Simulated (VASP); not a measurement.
These are optB88-vdW, VASP's PBE PAW potentials (set 64) (plane waves; VASP 6.6.1) values and carry that method's errors.

Input for VASP

File POSCAR:
```
MgSe
1
    0.0000000000     2.6888423723     2.6888423723
    2.6888423723     0.0000000000     2.6888423723
    2.6888423723     2.6888423723     0.0000000000
Mg Se
1 1
Direct
  0.0000000000   0.0000000000   0.0000000000
  0.5000000000   0.5000000000   0.5000000000
```

INCAR:
```
SYSTEM=MgSe
PREC=Accurate; ENCUT=520; LREAL=.False.
LASPH=.True.
EDIFF=1E-7; NELM=100; ALGO=Normal
LMAXMIX=4
ISMEAR=0; SIGMA=0.05
GGA=BO; LUSE_VDW=.True.; AGGAC=0.0
PARAM1=0.1833333333; PARAM2=0.22
ISIF=2
LWAVE=.False.; LCHARG=.False.
```

File KPOINTS:
```
Automatic mesh
0
Gamma
8 8 8
0 0 0
```

POTCAR, in this order: Mg Se (PBE.64 set). Program: vasp_std.

What VASP printed:

OSZICAR:
```
       N       E                     dE             d eps       ncg     rms          rms(c)
DAV:   1     0.281945842560E+02    0.28195E+02   -0.36596E+03   472   0.805E+02
DAV:   2    -0.379069168114E+01   -0.31985E+02   -0.30851E+02   640   0.105E+02
DAV:   3    -0.480918127196E+01   -0.10185E+01   -0.10185E+01   528   0.257E+01
DAV:   4    -0.481260309309E+01   -0.34218E-02   -0.34218E-02   728   0.175E+00
DAV:   5    -0.481261012567E+01   -0.70326E-05   -0.70326E-05   552   0.510E-02    0.302E+00
DAV:   6    -0.451174565646E+01    0.30086E+00   -0.68720E-01   496   0.403E+00    0.188E+00
DAV:   7    -0.447362724657E+01    0.38118E-01   -0.26714E-01   584   0.271E+00    0.997E-01
DAV:   8    -0.447611426771E+01   -0.24870E-02   -0.10816E-02   504   0.955E-01    0.246E-01
DAV:   9    -0.447606354953E+01    0.50718E-04   -0.12519E-04   696   0.880E-02    0.143E-01
DAV:  10    -0.447609762474E+01   -0.34075E-04   -0.23093E-04   544   0.977E-02    0.358E-02
DAV:  11    -0.447608912670E+01    0.84980E-05   -0.33868E-05   552   0.303E-02    0.123E-02
DAV:  12    -0.447608929210E+01   -0.16540E-06   -0.29307E-06   576   0.107E-02    0.127E-03
DAV:  13    -0.447608926706E+01    0.25046E-07   -0.25077E-08   360   0.141E-03
   1 F= -.44760893E+01 E0= -.44760893E+01  d E =-.373390E-12
```

File OUTCAR:
```
------------------------ aborting loop because EDIFF is reached ----------------------------------------
  FORCE on cell =-STRESS in cart. coord.  units (eV):
  Direction    XX          YY          ZZ          XY          YZ          ZX
  --------------------------------------------------------------------------------------
  Total        1.0793023      1.0793023      1.0793023      0.0000000      0.0000000     -0.0000000
  in kB       44.4761982     44.4761982     44.4761982      0.0000000      0.0000000     -0.0000000
  external PRESSURE =      44.4761982 kB  Pullay stress =       0.0000000 kB
  volume of cell :       38.88
      direct lattice vectors                 reciprocal lattice vectors
     0.000000000  2.688842372  2.688842372    -0.185953630  0.185953630  0.185953630
     2.688842372  0.000000000  2.688842372     0.185953630 -0.185953630  0.185953630
     2.688842372  2.688842372  0.000000000     0.185953630  0.185953630 -0.185953630
 POSITION                                       TOTAL-FORCE (eV/Angst)
 -----------------------------------------------------------------------------------
      0.00000      0.00000      0.00000         0.000000     -0.000000      0.000000
      2.68884      2.68884      2.68884        -0.000000      0.000000     -0.000000
 -----------------------------------------------------------------------------------
    total drift:                                0.000000      0.000000      0.000000
  FREE ENERGIE OF THE ION-ELECTRON SYSTEM (eV)
  ---------------------------------------------------
  free  energy   TOTEN  =        -4.4760892671 eV

  energy  without entropy=       -4.4760892671  energy(sigma->0) =       -4.47608927
```
(Selected blocks of OUTCAR.)

**OUTCAR**
```
 val. band max:        3.4738822954   @ k =   0.0000   0.0000   0.0000

 cond. band min:       5.4079538091   @ k =   0.5000   0.5000   0.0000


 Fermi energy:         3.6969761086

 k-point     1 :       0.0000    0.0000    0.0000
  band No.  band energies     occupation
      1      -9.6886      2.00000
      2       3.4739      2.00000
      3       3.4739      2.00000
      4       3.4739      2.00000
      5       6.4486      0.00000
      6      10.9880      0.00000
      7      10.9880      0.00000
      8      10.9880      0.00000

 k-point     2 :       0.1250    0.0000    0.0000
  band No.  band energies     occupation
      1      -9.5480      2.00000
      2       2.2536      2.00000
      3       3.3660      2.00000
      4       3.3660      2.00000
      5       7.3849      0.00000
      6      10.7320      0.00000
      7      11.2299      0.00000
      8      11.2299      0.00000

 k-point     3 :       0.2500    0.0000    0.0000
  band No.  band energies     occupation
      1      -9.1697      2.00000
      2       0.3961      2.00000
      3       3.1329      2.00000
      4       3.1329      2.00000
      5       7.8642      0.00000
      6      10.6831      0.00000
      7      10.6831      0.00000
      8      11.5704      0.00000

 k-point     4 :       0.3750    0.0000    0.0000
  band No.  band energies     occupation
      1      -8.7137      2.00000
      2      -1.0609      2.00000
      3       2.9298      2.00000
      4       2.9298      2.00000
      5       7.6350      0.00000
      6       9.9596      0.00000
      7       9.9596      0.00000
      8      12.5681      0.00000

 k-point     5 :       0.5000    0.0000    0.0000
  band No.  band energies     occupation
      1      -8.4905      2.00000
      2      -1.6311      2.00000
      3       2.8527      2.00000
      4       2.8527      2.00000
      5       7.5137      0.00000
      6       9.7013      0.00000
      7       9.7013      0.00000
...
```

The compound is MgSe in the rock salt structure. This cell is one point of a volume scan, at 0.94 of the reference volume.
